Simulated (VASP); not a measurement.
# ThS (Fm-3m) in VASP: a series of runs, part 2 of 2

VASP 6.6.1. Earlier steps stand in the parts before.

## 4. Single point, PBEsol

This run uses another cell than the first one, of 23.16 Å³/atom.

Contents of INCAR:

```
PREC     = Accurate       # precision mode
ENCUT    = 500            # plane-wave cutoff, eV
EDIFF    = 1E-6           # SCF threshold, eV
ISMEAR   = 0              # smearing method
SIGMA    = 0.05           # smearing width, eV
LREAL    = F              # projectors in reciprocal space
LASPH    = T              # aspherical terms in the spheres
NELM     = 200            # most SCF steps
ALGO     = Normal         # electronic algorithm
ISIF     = 2              # what is computed and relaxed
LWAVE    = F              # write WAVECAR
LCHARG   = F              # write CHGCAR
GGA      = PS             # functional
NBANDS   = 16             # bands
GGA_COMPAT= F            
LMAXMIX  = 6              # l up to which the mixer works
```

Contents of KPOINTS:

```
Automatic mesh
0
Gamma
  12 12 12
```

Contents of POSCAR:

```
ThS
1.0
    0.0000000000      2.8504378359      2.8504378359
    2.8504378359      0.0000000000      2.8504378359
    2.8504378359      2.8504378359      0.0000000000
Th S
1 1
Direct
    0.5000000000      0.5000000000      0.5000000000
    0.0000000000      0.0000000000      0.0000000000
```

Potentials or basis: VASP PAW PBE potentials, release 64 (Th, S).

The run is started by

```console
cat potpaw_PBE.64/Th/POTCAR potpaw_PBE.64/S/POTCAR > POTCAR
mpirun -np 1 vasp_std > vasp.out
```

OUTCAR:

```text
PREC = Accurate
   ENCUT = 500
   EDIFF = 1E-6
   ISMEAR = 0
   LREAL = F
   LASPH = T
   NELM = 200
   ISIF = 2
   GGA = PS

 ion  position               nearest neighbor table
   1  0.500  0.500  0.500-   2 2.85   2 2.85   2 2.85   2 2.85   2 2.85   2 2.85
   2  0.000  0.000  0.000-   1 2.85   1 2.85   1 2.85   1 2.85   1 2.85   1 2.85

  LATTYP: Found a face centered cubic cell.
 ALAT       =     5.7008756718

  Lattice vectors:

 A1 = (   0.0000000000,   2.8504378359,   2.8504378359)
 A2 = (   2.8504378359,   0.0000000000,   2.8504378359)
 A3 = (   2.8504378359,   2.8504378359,   0.0000000000)

Analysis of symmetry for initial positions (statically):
=====================================================================
 Subroutine PRICEL returns:
 Original cell was already a primitive cell.

 Routine SETGRP: Setting up the symmetry group for a
 face centered cubic supercell.

 Subroutine GETGRP returns: Found 48 space group operations
 (whereof 48 operations were pure point group operations)
 out of a pool of 48 trial point group operations.

The static configuration has the point symmetry O_h .

Analysis of symmetry for dynamics (positions and initial velocities):
=====================================================================
 Subroutine PRICEL returns:
 Original cell was already a primitive cell.

 Routine SETGRP: Setting up the symmetry group for a
 face centered cubic supercell.

 Subroutine GETGRP returns: Found 48 space group operations
 (whereof 48 operations were pure point group operations)
 out of a pool of 48 trial point group operations.

The dynamic configuration has the point symmetry O_h .

 Subroutine INISYM returns: Found 48 space group operations
 (whereof 48 operations are pure point group operations),
 and found     1 'primitive' translations

----------------------------------------------------------------------------------------

[... 106 lines left out ...]
   EFERMI =   0.00;   METHOD = LEGACY
   ISMEAR =     0;   SIGMA  =   0.05  broadening in eV -4-tet -1-fermi 0-gaus
   EFERMI_NEDOS =   21; number of points for ismear=-14 and -15
   IALGO  =     38    algorithm
   IMIX   =      4    mixing-type and parameters
     AMIX     =   0.40;   BMIX     =  1.00
     AMIX_MAG =   1.60;   BMIX_MAG =  1.00
  volume/ion in A,a.u.               =      23.16       156.29
  Fermi-wavevector in a.u.,A,eV,Ry     =   1.194659  2.257579 19.418385  1.427211
  Thomas-Fermi vector in A             =   2.330644
   LORBIT       =      0    0 simple, 1 ext, 2 COOP (PROOUT), +10 PAW based schemes
   GGA     = PS    functional components
   LHFCALC =     F    Hartree Fock is set to
   AEXX    =    0.0000 exact exchange contribution
   IVDW    =     0    specifies the selected vdW correction
   LEPSILON=     F    determine dielectric tensor
   LRPA    =     F    only Hartree local field effects (RPA)
 non-spin polarized calculation
 Gauss-broadening in eV      SIGMA  =   0.05
  energy-cutoff  :      500.00
  volume of cell :       46.32
 maximum number of plane-waves:      1243
 NGX is ok and might be reduce to    30
   NGX = 15   NGY = 15   NGZ = 15

 number of electron      18.0000002 magnetization

 Free energy of the ion-electron system (eV)
  ---------------------------------------------------
  ext. energy  EPLUGINS =         0.00000000
  ---------------------------------------------------
  free energy    TOTEN  =       -16.38237674 eV

  energy without entropy =      -16.38043688  energy(sigma->0) =      -16.38140681

 E-fermi :   8.7543     XC(G=0): -11.1119

 val. band max:        8.7530181999   @ k =   0.1667   0.0833   0.0000
 cond. band min:       8.7978708977   @ k =  -0.1667   0.1667   0.0000
 fundamental gap:      0.0448526978
 Fermi energy:         8.7543140911

 k-point     1 :       0.0000    0.0000    0.0000
  band No.  band energies     occupation
      1     -31.1124      2.00000
      2      -8.8151      2.00000
      3      -8.8151      2.00000
      4      -8.8151      2.00000
      5      -6.0287      2.00000
      6       4.7056      2.00000
[... 433 lines left out ...]
      3      -9.1462      2.00000
      4      -8.9495      2.00000
      5      -4.2284      2.00000
      6       2.3193      2.00000
[... 8 lines left out ...]
     15      11.3333      0.00000
     16      11.8271      0.00000

 [... further k-points ...]
[... 5 lines left out ...]
  --------------------------------------------------------------------------------------
  -------------------------------------------------------------------------------------
  Total       -0.8572987     -0.8572987     -0.8572987      0.0000000     -0.0000000      0.0000000
  in kB      -29.6536399    -29.6536399    -29.6536399      0.0000000     -0.0000000      0.0000000
  external PRESSURE =     -29.6536399 kB  Pullay stress =       0.0000000 kB

 VOLUME and BASIS-vectors are now :
 -----------------------------------------------------------------------------
  energy-cutoff  :      500.00
  volume of cell :       46.32
      direct lattice vectors                 reciprocal lattice vectors
     0.000000000  2.850437836  2.850437836    -0.175411649  0.175411649  0.175411649
     2.850437836  0.000000000  2.850437836     0.175411649 -0.175411649  0.175411649
     2.850437836  2.850437836  0.000000000     0.175411649  0.175411649 -0.175411649

 POSITION                                       TOTAL-FORCE (eV/Angst)
 -----------------------------------------------------------------------------------
      2.85044      2.85044      2.85044        -0.000000     -0.000000      0.000000
      0.00000      0.00000      0.00000         0.000000      0.000000     -0.000000
 -----------------------------------------------------------------------------------
    total drift:                               -0.000000     -0.000000      0.000000

  FREE ENERGIE OF THE ION-ELECTRON SYSTEM (eV)
  ---------------------------------------------------
  free  energy   TOTEN  =       -16.3823767377 eV

  energy  without entropy=      -16.3804368842  energy(sigma->0) =      -16.38140681
```

OSZICAR:

```text
N       E                     dE             d eps       ncg     rms          rms(c)
DAV:   1     0.129098491888E+03    0.12910E+03   -0.74746E+03  2304   0.997E+02
DAV:   2    -0.284060277529E+01   -0.13194E+03   -0.12579E+03  2656   0.232E+02
DAV:   3    -0.166870897199E+02   -0.13846E+02   -0.13483E+02  3616   0.779E+01
DAV:   4    -0.173758456337E+02   -0.68876E+00   -0.68817E+00  3640   0.144E+01
DAV:   5    -0.173910746314E+02   -0.15229E-01   -0.15228E-01  3440   0.166E+00    0.294E+01
DAV:   6    -0.164345206540E+02    0.95655E+00   -0.29021E+00  3360   0.946E+00    0.218E+01
DAV:   7    -0.164230806665E+02    0.11440E-01   -0.17862E+00  3824   0.747E+00    0.867E+00
DAV:   8    -0.163941008309E+02    0.28980E-01   -0.59395E-01  3472   0.434E+00    0.117E+00
DAV:   9    -0.163824436670E+02    0.11657E-01   -0.10820E-01  3224   0.185E+00    0.199E-01
DAV:  10    -0.163823569603E+02    0.86707E-04   -0.53506E-03  3200   0.542E-01    0.516E-01
DAV:  11    -0.163824239619E+02   -0.67002E-04   -0.59109E-04  3904   0.137E-01    0.129E-01
DAV:  12    -0.163823767140E+02    0.47248E-04   -0.29901E-04  3528   0.101E-01    0.467E-02
DAV:  13    -0.163823771054E+02   -0.39144E-06   -0.16095E-05  3208   0.267E-02    0.605E-02
DAV:  14    -0.163823767377E+02    0.36773E-06   -0.14272E-06  2576   0.787E-03
   1 F= -.16382377E+02 E0= -.16381407E+02  d E =-.193985E-02
```

Run time: 2.1 min. Hardware: 1 thread of Intel Xeon 8259CL, shared host; peak memory 0.22 GiB.

Results:

* Free energy: -16.3824 eV
* Pressure: -3.0 GPa
* Band gap on the k mesh: zero (bands 9 and 10 overlap by 1.08 eV)

Caveat: the PAW data sets were made with another functional, which shifts forces and pressure a little; spin-orbit coupling is left out, which moves the levels of the heavy elements.

## 5. Overview

| cell | gap on the mesh (eV) | pressure (GPa) |
| --- | --- | --- |
| a = 3.998 Å, angles 60.0°, 2 atoms | none | 0.1 |
| a = 4.003 Å, angles 60.0°, 2 atoms | none | -0.4 |
| a = 4.031 Å, angles 60.0°, 2 atoms | none | -3.0 |

Alike in all rows: task single point; level PBEsol; potentials or basis VASP PAW PBE potentials, release 64 (Th, S); no spin polarisation; k mesh 12 × 12 × 12; cutoff (eV) 500; smearing gaussian 0.05 eV.

Caveats: the PAW data sets were made with another functional, which shifts forces and pressure a little; spin-orbit coupling is left out, which moves the levels of the heavy elements.

Absolute energies hang on the potentials; compare differences alone.

The gap in the log of VASP goes by the Fermi energy; the results here count the filled bands.